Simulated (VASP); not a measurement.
## Ga4CuN3: core-level shifts

Which atoms of Ga4CuN3 bind their core electrons more tightly, and does the hole change the order?

Program: VASP 6.6.1. Level of theory: PBEsol, spin-polarised from a ferromagnetic start; plane waves and PAW (Cu, Ga_d, N), in the first sound run; inputs show where later runs differ. Results are calculated unless marked as measured.

Most raw output is cut from this account.

### 1. The structure

The cell holds 8 atoms: 1 Cu, 4 Ga and 3 N. Its edges and angles: a = 6.420 Å, b = 6.420 Å, c = 14.632 Å, α = 90.0°, β = 90.0°, γ = 120.0°. It derives from GaN. In the sheet, Cu replaces an atom. Regions: centre, 4 atoms (1 Cu and 3 Ga); next shell, 3 atoms (3 N); far, 1 atom (1 Ga). Vacuum lies along c.

Structure file:

```cif
data_structure
_symmetry_space_group_name_H-M 'P 1'
_symmetry_Int_Tables_number 1
_cell_length_a 6.4200
_cell_length_b 6.4200
_cell_length_c 14.6317
_cell_angle_alpha 90.000
_cell_angle_beta 90.000
_cell_angle_gamma 120.000
_cell_volume 522.27
loop_
_atom_site_label
_atom_site_type_symbol
_atom_site_fract_x
_atom_site_fract_y
_atom_site_fract_z
_atom_site_occupancy
Cu1 Cu 0.83107 0.66325 0.52159 1
Ga2 Ga 0.66588 0.83465 0.48067 1
Ga3 Ga 0.16707 0.33414 0.48002 1
Ga4 Ga 0.66862 0.33695 0.47980 1
Ga5 Ga 0.16397 0.83211 0.47928 1
N6 N 0.33232 0.16416 0.48027 1
N7 N 0.33314 0.66304 0.47983 1
N8 N 0.82715 0.16319 0.47841 1
```

### 2. Relaxation

The atoms are relaxed first inside the given cell, which is kept (ISIF = 0), since local probes depend on the positions.

Input file INCAR:

```
SYSTEM = Ga4CuN3
PREC = Normal
ENCUT = 400
EDIFF = 1E-05
NELM = 100
ISMEAR = 0
SIGMA = 0.1
LREAL = Auto
ALGO = Fast
GGA = PS
NBANDS = 53
ISPIN = 2
MAGMOM = 0.6 0.3 0 0.3 0.3 0 0 0
LASPH = .TRUE.
LMAXMIX = 4
LORBIT = 11
LWAVE = .FALSE.
LCHARG = .FALSE.
NCORE = 4
IBRION = 2
NSW = 50
ISIF = 0
EDIFFG = -0.05
```

Input file POSCAR:

```
Ga4CuN3
1.0
    6.4200000000      0.0000000000      0.0000000000
   -3.2100000000      5.5598830923      0.0000000000
    0.0000000000      0.0000000000     14.6316949909
Cu Ga N
1 4 3
Direct
    0.8310743340      0.6632472250      0.5215865280
    0.6658777310      0.8346548770      0.4806674370
    0.1670725330      0.3341393180      0.4800205280
    0.6686150710      0.3369490980      0.4797969700
    0.1639725170      0.8321066780      0.4792849590
    0.3323244740      0.1641563580      0.4802715780
    0.3331445960      0.6630401120      0.4798324320
    0.8271517030      0.1631876250      0.4784134720
```

Input file KPOINTS:

```
Automatic mesh
0
Gamma
3 3 1
0 0 0
```

PAW data sets: Cu, Ga_d and N (PBE family, release 64).

The run is started by

```
$ mpirun -np 4 vasp_std
```

It took 13 min on 4 MPI ranks of Intel Xeon Platinum 8175M at 2.50GHz (Skylake/Cascade Lake), shared host; peak memory 0.76 GiB; 52 min of CPU time.

The moments of the start collapse, so the state is non-magnetic; other starts or orders were not tried. The PAW data sets were made with PBE, which is usual practice but a small mismatch for other functionals.

Step by step (22 of 28):

```
step  energy less that of the first step (eV)  largest force (eV/Å)
   1                                   0.0000                7.3513
   2                                  -0.5974                4.7804
   4                                  -1.9451                1.5202
   5                                  -1.9491                1.4815
   6                                  -2.1673                1.1814
   7                                  -2.4750                1.4866
   9                                  -2.5365                1.3838
  10                                  -2.5864                0.5989
  11                                  -2.6248                0.4485
  13                                  -2.6633                0.3311
  14                                  -2.6720                0.2900
  15                                  -2.6849                0.2634
  16                                  -2.6853                0.1775
  18                                  -2.6885                0.0950
  19                                  -2.6885                0.0866
  20                                  -2.6885                0.0909
  22                                  -2.6899                0.0659
  23                                  -2.6899                0.0647
  24                                  -2.6902                0.0676
  25                                  -2.6902                0.0507
  27                                  -2.6902                0.0522
  28                                  -2.6905                0.0346
```

The atoms that moved most (Å):

```
atom      dx      dy      dz  length
 Cu1   0.001   0.010   0.736   0.736
  N6  -0.007   0.008  -0.247   0.247
  N7  -0.012   0.006  -0.236   0.236
  N8   0.032   0.014  -0.226   0.229
 Ga3  -0.001  -0.013  -0.160   0.161
 Ga2  -0.061   0.026   0.098   0.119
 Ga4  -0.001  -0.071   0.011   0.071
 Ga5   0.050   0.019   0.025   0.059
```

Final coordinates:

```xyz
8
Lattice="6.4200 0.0000 0.0000 -3.2100 5.5599 0.0000 0.0000 0.0000 14.6317" Properties=species:S:1:pos:R:3
Cu    3.2078    3.6979    8.3673
Ga    1.5342    4.6664    7.1310
Ga   -0.0013    1.8449    6.8632
Ga    3.2094    1.8029    7.0316
Ga   -1.5681    4.6459    7.0373
N     1.5991    0.9212    6.7800
N    -0.0017    3.6920    6.7848
N     4.8187    0.9210    6.7740
```

Numbers from this step:

```yaml
free_energy_toten: -40.72 eV
energy_at_zero_smearing: -40.71 eV
fermi_energy: -1.719 eV
```

The spin moment in the PAW sphere vanishes on all atoms.

At PBEsol, with these data sets, the largest force is down to 0.035 eV/Å.

### 3. Initial state

This step: PBEsol, zero-moment start; plane waves and PAW (Cu, Ga_d, N) (VASP 6.6.1).

The cell without a hole gives, with ICORELEVEL = 1, the Kohn-Sham core levels of the initial state.

Input file INCAR:

```
SYSTEM = Ga4CuN3
PREC = Normal
ENCUT = 400
EDIFF = 1E-05
NELM = 120
ISMEAR = 0
SIGMA = 0.1
LREAL = Auto
ALGO = Fast
GGA = PS
NBANDS = 52
ISPIN = 2
MAGMOM = 0 0 0 0 0 0 0 0
LASPH = .TRUE.
LMAXMIX = 4
LORBIT = 11
LWAVE = .FALSE.
LCHARG = .FALSE.
KPAR = 2
NCORE = 2
ICORELEVEL = 1
ISIF = 0
LVHAR = .TRUE.
```

Input file POSCAR:

```
Ga4CuN3
1.0
    6.4200000000      0.0000000000      0.0000000000
   -3.2100000000      5.5598830923      0.0000000000
    0.0000000000      0.0000000000     14.6316949909
Cu Ga N
1 4 3
Direct
    0.8322095778      0.6650991760      0.5718613646
    0.6586203507      0.8392968820      0.4873650415
    0.1657198899      0.3318318643      0.4690608426
    0.6620420001      0.3242650072      0.4805758293
    0.1735621187      0.8356135866      0.4809614846
    0.3319266821      0.1656786736      0.4633752516
    0.3317539375      0.6640393568      0.4637079057
    0.8333984021      0.1656567445      0.4629661841
```

Input file KPOINTS:

```
Automatic mesh
0
Gamma
4 4 1
0 0 0
```

The run is started by

```
$ mpirun -np 4 vasp_std
```

Run time: 2.1 min. Hardware: 4 MPI ranks; peak memory 1.2 GiB.

These are scalar-relativistic Kohn-Sham levels of the ground state, with no core hole, so they are not binding energies.

Numbers from this step:

- free energy (TOTEN): -40.70 eV
- energy at zero smearing: -40.70 eV
- Fermi energy: -1.647 eV

The two shallowest core shells; atoms whose shallowest level rounds to another's at 0.01 eV are left out. Core levels, by row:

```
atom  shell  level below the Fermi level (eV)
 Cu1     3s                             113.3
 Cu1     3p                             70.72
 Ga2     3s                             143.9
 Ga2     3p                             94.67
 Ga3     3s                               144
 Ga3     3p                             94.75
 Ga4     3s                             143.9
 Ga4     3p                             94.68
  N6     1s                             377.4
  N7     1s                             377.3
```

### 4. Core hole, atom Ga3, shell 2p

This step: final-state core hole with the electron kept at the Fermi level, PBEsol, zero-moment start; plane waves and PAW (Ga_d, Cu, Ga_d, N) (VASP 6.6.1).

System of this step: Ga4CuN3. The cell holds 8 atoms: 4 Ga, 1 Cu and 3 N. Its edges and angles: a = 6.420 Å, b = 6.420 Å, c = 14.632 Å, α = 90.0°, β = 90.0°, γ = 120.0°. It derives from GaN. In the sheet, Cu replaces an atom. Vacuum lies along c.

A core electron of Ga3 (2p) is moved to the Fermi level; this atom comes first in POSCAR as a species of its own.

Changes to INCAR since step 3:

```diff
@@ -15,3 +15,2 @@
 LMAXMIX = 4
-LORBIT = 11
 LWAVE = .FALSE.
@@ -20,4 +19,7 @@
 NCORE = 2
-ICORELEVEL = 1
+ICORELEVEL = 2
+CLNT = 1
+CLN = 2
+CLL = 1
+CLZ = 1
 ISIF = 0
-LVHAR = .TRUE.
```

Changes to POSCAR since step 3:

```diff
@@ -5,8 +5,8 @@
     0.0000000000      0.0000000000     14.6316949909
-Cu Ga N
-1 4 3
+Ga Cu Ga N
+1 1 3 3
 Direct
+    0.1657198899      0.3318318643      0.4690608426
     0.8322095778      0.6650991760      0.5718613646
     0.6586203507      0.8392968820      0.4873650415
-    0.1657198899      0.3318318643      0.4690608426
     0.6620420001      0.3242650072      0.4805758293
```

KPOINTS is that of step 3.

The projector-augmented-wave data sets are Ga_d, Cu, Ga_d and N (PBE family, release 64).

The run is started by

```
$ mpirun -np 4 vasp_std
```

Wall time 2.1 min (4 MPI ranks); peak memory 1.2 GiB.

Numbers from this step:

* free energy (TOTEN): -414.5517 eV
* energy at zero smearing: -414.5340 eV
* Fermi energy: -1.523 eV
* moment of the cell, from the last line of the log: -0.0222 μB

This is the reference for holes on Ga.

### 5. Core hole, atom Ga4, shell 2p

The same hole on the next atom.

INCAR is that of step 4.

Changes to POSCAR since step 4:

```diff
@@ -8,6 +8,6 @@
 Direct
-    0.1657198899      0.3318318643      0.4690608426
+    0.6620420001      0.3242650072      0.4805758293
     0.8322095778      0.6650991760      0.5718613646
     0.6586203507      0.8392968820      0.4873650415
-    0.6620420001      0.3242650072      0.4805758293
+    0.1657198899      0.3318318643      0.4690608426
     0.1735621187      0.8356135866      0.4809614846
```

KPOINTS is that of step 4.

The run is started by

```
$ mpirun -np 4 vasp_std
```

Wall time 2.7 min (4 MPI ranks); peak memory 1.2 GiB; 11 min of CPU time.

Against the hole on Ga3 the energy differs by -0.75 eV.

### 6. Core hole, atom N7, shell 1s

This step: final-state core hole with the electron kept at the Fermi level, PBEsol, zero-moment start; plane waves and PAW (N, Cu, Ga_d, N) (VASP 6.6.1).

System of this step: Ga4CuN3. The cell holds 8 atoms: 3 N, 1 Cu and 4 Ga. Cell: a = 6.420 Å, b = 6.420 Å, c = 14.632 Å, α = 90.0°, β = 90.0°, γ = 120.0°. It derives from GaN. In the sheet, Cu replaces an atom. Vacuum lies along c.

A core electron of N7 (1s) is moved to the Fermi level; this atom comes first in POSCAR as a species of its own.

Changes to INCAR since step 5:

```diff
@@ -21,4 +21,4 @@
 CLNT = 1
-CLN = 2
-CLL = 1
+CLN = 1
+CLL = 0
 CLZ = 1
```

Input file POSCAR:

```
Ga4CuN3
1.0
    6.4200000000      0.0000000000      0.0000000000
   -3.2100000000      5.5598830923      0.0000000000
    0.0000000000      0.0000000000     14.6316949909
N Cu Ga N
1 1 4 2
Direct
    0.3317539375      0.6640393568      0.4637079057
    0.8322095778      0.6650991760      0.5718613646
    0.6586203507      0.8392968820      0.4873650415
    0.1657198899      0.3318318643      0.4690608426
    0.6620420001      0.3242650072      0.4805758293
    0.1735621187      0.8356135866      0.4809614846
    0.3319266821      0.1656786736      0.4633752516
    0.8333984021      0.1656567445      0.4629661841
```

KPOINTS is that of step 5.

PAW data sets: N, Cu, Ga_d and N (PBE family, release 64).

The run is started by

```
$ mpirun -np 4 vasp_std
```

Run time: 2.3 min. Hardware: 4 MPI ranks; peak memory 1.2 GiB; 9.1 min of CPU time.

This is the reference for holes on N.

### 7. Core hole, atom N8, shell 1s

INCAR is that of step 6.

Changes to POSCAR since step 6:

```diff
@@ -8,3 +8,3 @@
 Direct
-    0.3317539375      0.6640393568      0.4637079057
+    0.8333984021      0.1656567445      0.4629661841
     0.8322095778      0.6650991760      0.5718613646
@@ -15,2 +15,2 @@
     0.3319266821      0.1656786736      0.4633752516
-    0.8333984021      0.1656567445      0.4629661841
+    0.3317539375      0.6640393568      0.4637079057
```

KPOINTS is that of step 6.

The run is started by

```
$ mpirun -np 4 vasp_std
```

Elapsed: 2.3 min, on 4 MPI ranks; peak memory 1.2 GiB; 9.3 min of CPU time.

Against the hole on N7 the energy differs by -0.00 eV.

### 8. Summary

This step: core-level shifts, PBEsol; plane waves and PAW (VASP 6.6.1).

Derived from the runs above.

A positive shift is a higher binding energy. Cost is wall time times ranks on a shared host. Core-level shifts:

```
atom      region  shell  Kohn-Sham level below the Fermi level (eV)  initial-state shift (eV)  final-state shift (eV)  shifts are from  cost (core minutes)
 Ga3         far     2p                                        1094                         0                       0              Ga3                  8.6
 Ga4      centre     2p                                        1094                    0.0603                 -0.7507              Ga3                10.93
  N7  next shell     1s                                       377.3                         0                       0               N7                  9.2
  N8  next shell     1s                                       377.3                   3.00e-4               -0.003169               N7                 9.33
```

### 9. Outcome

```json
{"Ga4 2p (centre), from Ga3": "initial state +0.06 eV, final state -0.75 eV"}
```

**Reading.** Against Ga3, Ga4 is shifted by +0.06 eV in the initial state and by -0.75 eV with the hole, a change of sign (energies extrapolated to zero smearing). N8 has the level of the reference atom in both states, as equivalent sites do. Only these atoms were given a hole, so other sites aren't ranked. The difference of the two pictures holds the screening of the hole, but also the cell's limits: holes repeat 6.4 Å apart, and the electron from the core stays in the cell. Cell size, mesh and smearing weren't varied between the hole runs, and no dipole correction was applied to the slab. On their mesh the free atoms carry forces of up to 0.19 eV/Å, since the relaxation used another. The other core electrons are frozen, spin-orbit splitting and multiplets are absent, and only shifts between atoms of one element are meaningful. Not tabulated here, as repeats of values shown or as unfit to read for their mesh, reference level or band range: core levels (core hole).

[Lines on the potential files, build, host, timing and source positions are cut from VASP's logs without a mark.]

[Logs are printed without paths, hosts, clocks, repeated set-up lines and the standing remarks that a program may print on its own settings, such as how far it seeks lower states.]

[Hosts, paths, dates, database ids (printed as entryN), source tags and the programs' standing remarks are cut or masked in the printed files.]
